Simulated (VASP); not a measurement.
All values below come from LDA (Ceperley-Alder, Perdew-Zunger), VASP's LDA PAW potentials (set 64) (plane waves; VASP).

A VASP calculation is set up with these files.

POSCAR:
```
WN
1
    2.8342383375     0.0000000000     0.0000000000
   -1.4171191688     2.4545223605     0.0000000000
    0.0000000000     0.0000000000     2.8640944170
W N
1 1
Direct
  0.0000000000   0.0000000000   0.5000000000
  0.6666670000   0.3333330000   0.0000000000
```

**KPOINTS**
```
Automatic mesh
0
Gamma
16 16 14
0 0 0
```

### INCAR
```
SYSTEM = WN
PREC = Accurate
ENCUT = 520
EDIFF = 1E-7
NELM = 100
ALGO = Normal
LREAL = .FALSE.
LASPH = .TRUE.
ISMEAR = -5
LMAXMIX = 6
LWAVE = .FALSE.
LCHARG = .TRUE.
LORBIT = 11
NEDOS = 601
ISIF = 2
```

POTCAR, in this order: W_sv N (LDA.64 set). Program: vasp_std.

Output

### OUTCAR
```
 ion  position               nearest neighbor table
   1  0.000  0.000  0.500-   2 2.17   2 2.17   2 2.17   2 2.17   2 2.17   2 2.17
   2  0.667  0.333  0.000-   1 2.17   1 2.17   1 2.17   1 2.17   1 2.17   1 2.17
  LATTYP: Found a hexagonal cell.
 ALAT       =     2.8342383375
 C/A-ratio  =     1.0105340751
 Subroutine PRICEL returns:
 Original cell was already a primitive cell.
 Subroutine GETGRP returns: Found 12 space group operations
The static configuration has the point symmetry D_3h.
The dynamic configuration has the point symmetry D_3h.
 Subroutine INISYM returns: Found 12 space group operations
 Subroutine IBZKPT returns following result:
 Found    240 irreducible k-points:

 Following reciprocal coordinates:
            Coordinates               Weight
  0.000000  0.000000  0.000000      1.000000
  0.062500  0.000000  0.000000      6.000000
  0.125000  0.000000  0.000000      6.000000
  0.187500  0.000000  0.000000      6.000000
  0.250000  0.000000  0.000000      6.000000
  0.312500  0.000000  0.000000      6.000000
  0.375000  0.000000  0.000000      6.000000
  0.437500 -0.000000  0.000000      6.000000
  0.500000  0.000000  0.000000      3.000000
  0.062500  0.062500  0.000000      6.000000
  0.125000  0.062500  0.000000     12.000000
  0.187500  0.062500  0.000000     12.000000
  0.250000  0.062500  0.000000     12.000000
  0.312500  0.062500  0.000000     12.000000
  0.375000  0.062500  0.000000     12.000000
  0.437500  0.062500  0.000000     12.000000
  0.125000  0.125000  0.000000      6.000000
  0.187500  0.125000  0.000000     12.000000
  0.250000  0.125000  0.000000     12.000000
  0.312500  0.125000  0.000000     12.000000
  0.375000  0.125000  0.000000     12.000000
  0.437500  0.125000  0.000000      6.000000
  0.187500  0.187500  0.000000      6.000000
  0.250000  0.187500  0.000000     12.000000
  0.312500  0.187500  0.000000     12.000000
  0.375000  0.187500  0.000000     12.000000
  0.250000  0.250000  0.000000      6.000000
  0.312500  0.250000  0.000000     12.000000
  0.375000  0.250000  0.000000      6.000000
  0.312500  0.312500  0.000000      6.000000
  0.000000  0.000000  0.071429      2.000000
  0.062500  0.000000  0.071429     12.000000
  0.125000  0.000000  0.071429     12.000000
  0.187500  0.000000  0.071429     12.000000
  0.250000  0.000000  0.071429     12.000000
  0.312500  0.000000  0.071429     12.000000
  0.375000  0.000000  0.071429     12.000000
  0.437500 -0.000000  0.071429     12.000000
  0.500000  0.000000  0.071429      6.000000
  0.062500  0.062500  0.071429     12.000000
   k-points           NKPTS =    240   k-points in BZ     NKDIM =    240   number of bands    NBANDS=     13
   number of dos      NEDOS =    601   number of ions     NIONS =      2
   total plane-waves  NPLWV =  13824
   dimension x,y,z NGX =    24 NGY =   24 NGZ =   24
   dimension x,y,z NGXF=    48 NGYF=   48 NGZF=   48
   ions per type =               1   1
   PREC   = accura    normal or accurate (medium, high low for compatibility)
   ISTART =      0    job   : 0-new  1-cont  2-samecut
   ICHARG =      2    charge: 1-file 2-atom 10-const
   ISPIN  =      1    spin polarized calculation?
   LNONCOLLINEAR =      F non collinear calculations
   LSORBIT =      F    spin-orbit coupling
   INIWAV =      1    electr: 0-lowe 1-rand  2-diag
   ENCUT  =  520.0 eV  38.22 Ry    6.18 a.u.   5.27  5.27  5.33*2*pi/ulx,y,z
   NELM   =    100;   NELMIN=  2; NELMDL= -5     # of ELM steps
   EDIFF  = 0.1E-06   stopping-criterion for ELM
   LREAL  =      F    real-space projection
   NLSPLINE    = F    spline interpolate recip. space projectors
...
```

File OSZICAR:
```
       N       E                     dE             d eps       ncg     rms          rms(c)
DAV:   1     0.145557161055E+03    0.14556E+03   -0.11741E+04  6264   0.163E+03
DAV:   2    -0.211817786652E+02   -0.16674E+03   -0.16369E+03  7165   0.430E+02
DAV:   3    -0.262555733818E+02   -0.50738E+01   -0.50197E+01  7667   0.732E+01
DAV:   4    -0.263080400473E+02   -0.52467E-01   -0.52364E-01  6785   0.724E+00
DAV:   5    -0.263090438870E+02   -0.10038E-02   -0.97776E-03  7288   0.662E-01    0.310E+01
DAV:   6    -0.241147084463E+02    0.21943E+01   -0.10887E+01  7130   0.320E+01    0.112E+01
DAV:   7    -0.239198809538E+02    0.19483E+00   -0.85192E-01  6785   0.810E+00    0.826E+00
DAV:   8    -0.238791720423E+02    0.40709E-01   -0.11376E-01  6835   0.370E+00    0.709E-01
DAV:   9    -0.238778499273E+02    0.13221E-02   -0.56947E-03  6628   0.797E-01    0.222E-01
DAV:  10    -0.238776390849E+02    0.21084E-03   -0.63320E-04  7355   0.334E-01    0.295E-02
DAV:  11    -0.238776348336E+02    0.42513E-05   -0.31813E-05  6839   0.710E-02    0.160E-02
DAV:  12    -0.238776361211E+02   -0.12875E-05   -0.20865E-06  6764   0.149E-02    0.237E-03
DAV:  13    -0.238776358935E+02    0.22758E-06   -0.88364E-08  3720   0.297E-03    0.821E-04
DAV:  14    -0.238776358210E+02    0.72487E-07   -0.24793E-08  3180   0.178E-03
   1 F= -.23877636E+02 E0= -.23877636E+02  d E =0.000000E+00
```

**OUTCAR**
```
------------------------ aborting loop because EDIFF is reached ----------------------------------------
  FORCE on cell =-STRESS in cart. coord.  units (eV):
  Direction    XX          YY          ZZ          XY          YZ          ZX
  --------------------------------------------------------------------------------------
  Total        0.0209994      0.0209994     -0.0165954     -0.0000000      0.0000000      0.0000000
  in kB        1.6885961      1.6885960     -1.3344665     -0.0000000      0.0000000      0.0000000
  external PRESSURE =       0.6809085 kB  Pullay stress =       0.0000000 kB
  volume of cell :       19.92
      direct lattice vectors                 reciprocal lattice vectors
     2.834238337  0.000000000  0.000000000     0.352828478  0.203705620  0.000000000
    -1.417119169  2.454522360  0.000000000     0.000000000  0.407411241  0.000000000
     0.000000000  0.000000000  2.864094417     0.000000000  0.000000000  0.349150501
  FREE ENERGIE OF THE ION-ELECTRON SYSTEM (eV)
  ---------------------------------------------------
  free  energy   TOTEN  =       -23.8776358210 eV

  energy  without entropy=      -23.8776358210  energy(sigma->0) =      -23.87763582

 total charge

# of ion       s       p       d       tot
------------------------------------------
    1        2.312   6.373   3.533  12.218
    2        1.215   2.476   0.000   3.690
--------------------------------------------------
tot          3.526   8.849   3.533  15.908
```
(Selected blocks of OUTCAR.)

File OUTCAR:
```
 val. band max:       13.4912377869   @ k =   0.3125   0.3125   0.1429

 cond. band min:      13.3913928135   @ k =   0.1875   0.0000   0.2143


 Fermi energy:        13.4771262223

 k-point     1 :       0.0000    0.0000    0.0000
  band No.  band energies     occupation
      1     -61.8276      2.00000
      2     -26.3345      2.00000
      3     -25.8032      2.00000
      4     -25.8032      2.00000
      5      -6.0983      2.00000
      6       6.8991      2.00000
      7       7.2209      2.00000
      8       7.2210      2.00000
      9       8.8152      2.00000
     10      14.9116      0.00000
     11      14.9779      0.00000
     12      15.1321      0.00000
     13      15.1321      0.00000

 k-point     2 :       0.0625    0.0000    0.0000
  band No.  band energies     occupation
      1     -61.8245      2.00000
      2     -26.3287      2.00000
      3     -25.8470      2.00000
      4     -25.8128      2.00000
      5      -6.0091      2.00000
      6       6.8277      2.00000
      7       7.1656      2.00000
      8       7.2940      2.00000
      9       8.6570      2.00000
     10      14.8683      0.00000
     11      14.8994      0.00000
     12      15.0684      0.00000
     13      15.1321      0.00000

 k-point     3 :       0.1250    0.0000    0.0000
  band No.  band energies     occupation
      1     -61.8154      2.00000
      2     -26.3124      2.00000
      3     -25.9701      2.00000
      4     -25.8399      2.00000
      5      -5.7527      2.00000
      6       6.2909      2.00000
      7       7.4108      2.00000
      8       7.4993      2.00000
      9       8.2490      2.00000
     10      14.4453      0.00000
     11      14.7471      0.00000
     12      15.1497      0.00000
     13      15.4575      0.00000

 k-point     4 :       0.1875    0.0000    0.0000
  band No.  band energies     occupation
      1     -61.8019      2.00000
      2     -26.2879      2.00000
      3     -26.1502      2.00000
...
```

For a metal the tetrahedron method with Blöchl corrections gives inexact stress and forces. Unless said otherwise, spin-orbit coupling is left out, though it shifts the bands of the heavy elements here.

The structure comes from a computed database's WN entry (P-6m2); how it stands against other phases isn't given here. It was relaxed first. The electron count is odd and the run is not spin-polarised, which forces a metal.
